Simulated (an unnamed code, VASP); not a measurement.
## AlN: VASP beside the unnamed code

One calculation is typed for both programs; each brings its own data sets. How far apart do they land? The cell is taken from a series of runs on this material, whose earlier steps may have relaxed, scaled, displaced or heated it; both programs get it as it stands.

Method: plane waves, with VASP 6.6.1 beside it; HSE06, in the unnamed code.

**1. The structure**

Symmetry: I-4m2, No. 119, tetragonal system. Conventional cell: a = 3.064 Å, b = 3.064 Å, c = 4.424 Å, α = 90.00°, β = 90.00°, γ = 90.00°. Al has 4 N at 1.89 Å nearest. Nearest to N lie 4 Al at 1.89 Å. Farther neighbours and most contacts between anions are not listed.

As a file:

```cif
data_structure
_symmetry_space_group_name_H-M 'P 1'
_symmetry_Int_Tables_number 1
_cell_length_a 3.0642
_cell_length_b 3.0642
_cell_length_c 4.4242
_cell_angle_alpha 90.000
_cell_angle_beta 90.000
_cell_angle_gamma 90.000
_cell_volume 41.54
loop_
_atom_site_label
_atom_site_type_symbol
_atom_site_fract_x
_atom_site_fract_y
_atom_site_fract_z
_atom_site_occupancy
Al1 Al 0.00000 0.00000 0.00000 1
Al2 Al 0.50000 0.50000 0.50000 1
N3 N 0.50000 0.00000 0.75000 1
N4 N 0.00000 0.50000 0.25000 1
```

**2. The unnamed code: single point, HSE06**

The unnamed code runs on its PAW soft_1 files.

A single point takes one fixed geometry, so differences don't come from the geometry; what else differs is listed under the comparison.

input.yaml

```yaml
crystal:
  lattice:
    - [3.06424602, 0.0, 0.0]
    - [0.0, 3.06424602, 0.0]
    - [0.0, 0.0, 4.4242494925]
  atoms:
    - { symbol: Al, position: [0.0, 0.0, 0.0] }
    - { symbol: Al, position: [0.5, 0.5, 0.5] }
    - { symbol: "N", position: [0.5, 0.0, 0.75] }
    - { symbol: "N", position: [0.0, 0.5, 0.25] }
kpoints:
  mp_grid: { grid: [6, 6, 4] }
scf:
  occupations: { method: fermi_dirac, width: 0.02 }
hamiltonian:
  xc: hse06
  pseudopotentials: { kind: paw, paw: { folder: soft_1 } }
basis:
  ecutwfc: 600
output:
  forces: true
  stress: true
```

Started as:

```sh
$ dft run input.yaml --threads 8 --pin off --max-ram 18432MiB --backend cpu --events-out ev --progress --plain --runs-dir out
```

Numbers of over 12 decimals in the logs are rounded to 6 here.

The program printed:

```text
Warning: output.stress: scf.convergence.dr2_threshold = 1e-7 eV (the SCF's general default) is looser than the 4e-10 eV advised for a printed stress (1e-10 eV for each atom of the cell: 4). What an SCF threshold leaves in a stress goes as its square root, and in the free energy as the threshold itself, and one threshold admits the most on a small cell: [figures from the program's tests cut] Set scf.convergence.dr2_threshold to 4e-10 eV or tighter. The threshold is an SCF's pass mark: one that does not reach it within its budget of iterations ends unconverged, or closes short of it on a stop that the run arms, and scf.convergence.dr2_threshold's page says what that costs each kind of run
Warning: output.stress: scf.exx.energy_threshold = 1e-6 eV is looser than the 4e-8 eV advised for a stress under a hybrid functional (1e-8 eV for each atom of the cell: 4). Every SCF of the exchange loop can meet its threshold on dr2 while the loop round them stops early: no threshold on dr2 bounds what that leaves in the stress. Set scf.exx.energy_threshold to 4e-8 eV or tighter. The threshold is the loop's pass mark: a loop that does not reach it within its budget of cycles ends unconverged, and scf.exx.energy_threshold's page has the law
Engine: dft, aarch64-unknown-linux-gnu
Pseudopotentials: kind: paw
Pseudopotential: Al, paw, valence charge 3, recommended cutoff 420 eV (normal), soft_1/Al.paw
Pseudopotential: N, paw, valence charge 5, recommended cutoff 420 eV (normal), soft_1/N.paw
Functional definition: HSE06
  parameter a = 0.25
  parameter omega = 0.11/bohr
  exchange = pbe_x - a*pbe_x_sr(omega) + a*exact_x_sr(omega)
  correlation = pbe_c
Crystal: 4 atoms, lattice volume = 41.542 Å³
Basis set: ecut = 600 eV, 1393 PW (Γ), exchange–correlation on 50×50×72 points (8 copies of the dense FFT grid, shifted against one another)
Bands: 12, of which v1, the nominal top of the filled ones, is band 8 counted from 1 (7 counted from 0)
Symmetry: 16 space group operations
Space group: I-4m2 (ITA 119), of the structure as read, at distance tolerance 3.5e-5 Å
k-points: 30 of 144 (time reversal used)
Non-local potential: Al, projectors of the file, l = 0: 2, l = 1: 2, l = 2: 1
Non-local potential: N, projectors of the file, l = 0: 2, l = 1: 2, l = 2: 1
PAW form: soft (Blöchl's): semilocal exchange-correlation on the pseudo side does not see the compensation charge
PAW frozen core: Al, regenerated for the run's functional, and the local potential with it (the file was generated under x = pbe(κ = 0.804, μ = 0.219515), c = pbe(β = 0.066725))
PAW frozen core: N, regenerated for the run's functional, and the local potential with it (the file was generated under x = pbe(κ = 0.804, μ = 0.219515), c = pbe(β = 0.066725))
PAW one-centre angular grid: Al, 110 points (default); XC on 64 Gauss nodes
PAW one-centre angular grid: N, 110 points (default); XC on 64 Gauss nodes
Initial density: superposition of atomic densities (chi_scale 0.1, normalization cell, long waves kept (reshape's long-wave potential 0.00 eV rms))
Initial wavefunctions: pseudopotential atomic-orbital guess
Functional: x = pbe(κ = 0.804, μ = 0.219515), c = pbe(β = 0.066725), warm-up for x = pbe(κ = 0.804, μ = 0.219515) + 0.25 (exact − pbe) at short range (hse, ω = 0.207870 Å⁻¹), c = pbe(β = 0.066725); HSE06 as pw.x's `hse` composes it (authors' and Libxc's form: `xc: wpbeh`)
SCF iter   1: F=—  HF=-1851.320965 eV  |F-HF|=—  |Δ(HF+E_count)|=         —  Δρ=1.40e-1  dr2=9.95e0  ethr=1.00e-1  ⟨swp⟩=4.8  Hψ=1329  notcnv=0
preconditioner: auto → none  [insulator: Δε(μ)=5.461 eV  Ē_g=14.430 eV  σ=0.020 eV  W_gap=1.00  n_scr=6 (ndim 8)  ℏωp=23.0 eV  f_vac=0.000  D(μ)=0.00/eV (n_scr^D=0)]
iter 2 solved again at ethr=2.47e-3 eV; its pass at ethr=6.22e-2 eV (dr2=3.95e-1 eV) is discarded
SCF iter   2: F=—  HF=-1848.480446 eV  |F-HF|=—  |Δ(HF+E_count)|=    2.84e0  Δρ=3.62e-2  dr2=3.78e-1  ethr=2.47e-3  ⟨swp⟩=3.8  Hψ=1766  notcnv=0  defer=14
SCF iter   3: F=—  HF=-1848.406213 eV  |F-HF|=—  |Δ(HF+E_count)|=   7.42e-2  Δρ=1.42e-2  dr2=4.61e-2  ethr=2.36e-3  ⟨swp⟩=2.4  Hψ=736  notcnv=0  defer=3
SCF iter   4: F=-1848.401742 eV  HF=-1848.401826 eV  |F-HF|=8.37e-5  |Δ(HF+E_count)|=   4.39e-3  Δρ=8.91e-4  dr2=2.01e-4  ethr=2.88e-4  ⟨swp⟩=3.9  Hψ=820  notcnv=0  defer=12
SCF 1 stopped early in 4 iterations: F = -1848.401742 eV  dr2 = 2.01e-4
  greatest PAW one-centre occupation: 0.790 electrons in one spin orbital (limit 2), on the N atom at site 3 (counted from 0), in its partial waves of l = 0
Initial density: handed on by an earlier stage of this run
Initial wavefunctions: those handed on with the density
Functional: x = pbe(κ = 0.804, μ = 0.219515) + 0.25 (exact − pbe) at short range (hse, ω = 0.207870 Å⁻¹), c = pbe(β = 0.066725); HSE06 as pw.x's `hse` composes it (authors' and Libxc's form: `xc: wpbeh`)
Exchange kernel: α = 0.2500, screened, ω = 0.2079 Å⁻¹, Wigner–Seitz truncation, v(0) = 1042.6572 eV·Å³, q-mesh 6×6×4, nearest image of the exchange supercell L = 17.70 Å, pair-density grid 20×20×30, without the augmentation charges, whose exchange is taken in its separable form by FFT convolution over the k-point mesh (sized by the pseudopotential files, 25×25×36 at the most), smooth part of the exact exchange by density-matrix convolution
Frozen-core exchange: fock
SCF iter   1: F=—  HF=-1849.333075 eV  |F-HF|=—  |Δ(HF+E_count)|=         —  Δρ=7.04e-3  dr2=9.60e-3  ethr=1.26e-5  ⟨swp⟩=7.9  Hψ=1711  notcnv=0
preconditioner: auto → none  [insulator: Δε(μ)=4.447 eV  Ē_g=15.246 eV  σ=0.020 eV  W_gap=1.00  n_scr=6 (ndim 8)  ℏωp=23.0 eV  f_vac=0.000  D(μ)=0.00/eV (n_scr^D=0)]
SCF iter   2: F=—  HF=-1849.329485 eV  |F-HF|=—  |Δ(HF+E_count)|=   3.59e-3  Δρ=8.75e-4  dr2=6.91e-4  ethr=1.26e-5  ⟨swp⟩=3.1  Hψ=989  notcnv=0
SCF iter   3: F=—  HF=-1849.334426 eV  |F-HF|=—  |Δ(HF+E_count)|=   4.94e-3  Δρ=6.22e-4  dr2=1.68e-4  ethr=9.13e-7  ⟨swp⟩=4.3  Hψ=1248  notcnv=0  defer=5
SCF iter   4: F=—  HF=-1849.334381 eV  |F-HF|=—  |Δ(HF+E_count)|=   4.48e-5  Δρ=9.27e-5  dr2=1.13e-5  ethr=9.13e-7  ⟨swp⟩=2.1  Hψ=609  notcnv=0  defer=2
SCF iter   5: F=-1849.334437 eV  HF=-1849.334438 eV  |F-HF|=7.79e-7  |Δ(HF+E_count)|=   5.68e-5  Δρ=5.92e-5  dr2=1.88e-6  ethr=2.04e-8  ⟨swp⟩=4.2  Hψ=1089  notcnv=0  defer=5
SCF 2 stopped early in 5 iterations: F = -1849.334437 eV  dr2 = 1.88e-6
hybrid outer 1: dexx = +5.942e-3 eV, tail = 7.34e-6 eV
Exchange kernel: α = 0.2500, screened, ω = 0.2079 Å⁻¹, Wigner–Seitz truncation, v(0) = 1042.6572 eV·Å³, q-mesh 6×6×4, nearest image of the exchange supercell L = 17.70 Å, pair-density grid 20×20×30, without the augmentation charges, whose exchange is taken in its separable form by FFT convolution over the k-point mesh (sized by the pseudopotential files, 25×25×36 at the most), smooth part of the exact exchange by density-matrix convolution
Frozen-core exchange: fock
SCF iter   1: F=—  HF=-1849.334412 eV  |F-HF|=—  |Δ(HF+E_count)|=         —  Δρ=3.02e-5  dr2=2.75e-7  ethr=2.29e-7  ⟨swp⟩=6.2  Hψ=1007  notcnv=0
preconditioner: auto → none  [insulator: Δε(μ)=4.493 eV  Ē_g=15.242 eV  σ=0.020 eV  W_gap=1.00  n_scr=6 (ndim 8)  ℏωp=23.0 eV  f_vac=0.000  D(μ)=0.00/eV (n_scr^D=0)]
SCF iter   2: F=—  HF=-1849.334412 eV  |F-HF|=—  |Δ(HF+E_count)|=   2.39e-8  Δρ=7.89e-6  dr2=2.76e-8  ethr=1.56e-9  ⟨swp⟩=3.0  Hψ=784  notcnv=0
SCF iter   3: F=—  HF=-1849.334412 eV  |F-HF|=—  |Δ(HF+E_count)|=   8.15e-8  Δρ=6.01e-6  dr2=1.43e-8  ethr=7.69e-11  ⟨swp⟩=4.0  Hψ=1036  notcnv=0  defer=18
SCF iter   4: F=-1849.334412 eV  HF=-1849.334412 eV  |F-HF|=7.84e-11  |Δ(HF+E_count)|=   4.69e-9  Δρ=5.65e-7  dr2=1.74e-10  ethr=7.69e-11  ⟨swp⟩=3.2  Hψ=844  notcnv=0  defer=5
SCF 3 converged in 4 iterations: F = -1849.334412 eV  dr2 = 1.74e-10
  Residual-converged pass: ⟨swp⟩=3.0  Hψ=707  notcnv=0  max |occ|·‖R‖ = 2.1e-6 eV (tolerance 2.4e-6 eV)  dr2=2.02e-10  dr2_onsite=1.44e-11  max |Δocc| = 0.0e0
hybrid outer 2: dexx = +8.833e-8 eV, tail = 9.92e-10 eV, Δε = 1.46e-3 eV (about 2.21e-5 eV left of the loop's levels)
hybrid SCF converged: 2 outer / 9 inner (+4 warm-up), last move |dexx| = 8.83e-8 eV, tail = 9.92e-10 eV
Stability not checked: this state was not tested for a lower state beside it, because the functional holds exact exchange (a hybrid, or Hartree-Fock), whose exchange loop this test does not read (fock_operator; see scf.lower_state_search)
Free energy (F): -1849.334412 eV
Frozen-core exchange: fock
Harris-Foulkes:  -1849.334412 eV  (|F-HF|=7.84e-11)
Internal energy: -1849.334412 eV  (E = F + TS)
E sigma→0 (E₀):  -1849.334412 eV
Fermi energy:    8.353608 eV
--- Per-component energies (eV) ---
  E_band       = 8.556662
  E_kinetic    = 314.626759
  E_local      = -417.121187  (includes V_loc(G=0)·N_el)
  E_nonlocal   = 87.325713
  E_hartree    = 154.668443
  E_xc         = -160.903681
  E_vxc        = -172.418018  (∫ρ·V_xc dr)
  E_exx        = -35.873259  (= α·E_x^exact, valence–valence)
  E_paw        = -1198.077015  (= ΣΔE_a)
  E_vpaw       = -41.446701  (= ΣTr[D̂ρ^β])
  E_aug_tail   = 0.000028  (compensation charges beyond the density's cutoff)
  E_ewald      = -593.846225
  E_core_change = -0.133989  (= ΣΔE_core)
  E_smearing   = -0.000000  (= −TS)
  E_closure    = 0.000002  (closes the sum)
  Σ components = -1849.334412   (vs F -1849.334412, Δ=0.00e0)
--- Forces (eV/Å), atoms counted from 1 ---
  atom   1  Al     0.00000000     0.00000000     0.00000000
  atom   2  Al    -0.00000000     0.00000000     0.00000000
  atom   3  N      0.00000000    -0.00000000     0.00000000
  atom   4  N      0.00000000     0.00000000     0.00000000
  max |Σ_I F_I| component: 6.94e-18 eV/Å
--- Stress (GPa, compression-positive) ---
        1.222776       0.000000      -0.000000
        0.000000       1.222776      -0.000000
       -0.000000       0.000000      -1.974623
  P = ⅓ Tr σ = 0.1570 GPa (1.570 kbar)
--- Band table (eV; the first three rows and the last of 30) ---
  k-point 0: bands = ["-10.3826", "-7.5965", "0.6201", "4.2537", "4.2537", "6.0032", "6.0946", "6.0946", "10.6900", "11.6514"]
  k-point 1: bands = ["-10.0682", "-8.1431", "1.3121", "4.4817", "4.4817", "4.8501", "5.7732", "5.7732", "11.5755", "12.8647"]
  k-point 2: bands = ["-9.2111", "-9.2111", "2.9245", "2.9245", "5.0821", "5.0821", "5.0821", "5.0821", "13.4099", "13.4099"]
  k-point 29: bands = ["-7.4490", "-7.4490", "2.0177", "2.0177", "2.3507", "2.3507", "3.2210", "3.2210", "13.3540", "13.3540"]
  guard bands above this table: 2 of the run's 12 bands. The solve was not asked for them (output.publish_guard_bands: true or output.eigenvalues: true publishes all)
```

Together with a second run for the bands (not shown), it took 4.2 min on 8 threads of Arm Neoverse N1, shared host.

Reading the cycles: dr2 is the Hartree energy of the density residual (eV), the measure of convergence; HF is the Harris–Foulkes estimate of the energy, which meets the free energy F at convergence.

The run ends at a pressure of 0.16 GPa.

[end of part 1 of 2]

[Lines on the potential files, build, host, timing and source positions are cut from VASP's logs without a mark.]

[Logs are printed without paths, hosts, clocks, repeated set-up lines and the standing remarks that a program may print on its own settings, such as how far it seeks lower states.]

[Hosts, paths, dates, database ids (printed as entryN), source tags and the programs' standing remarks are cut or masked in the printed files.]

[VASP runs that did not converge can be left out without a line of their own.]
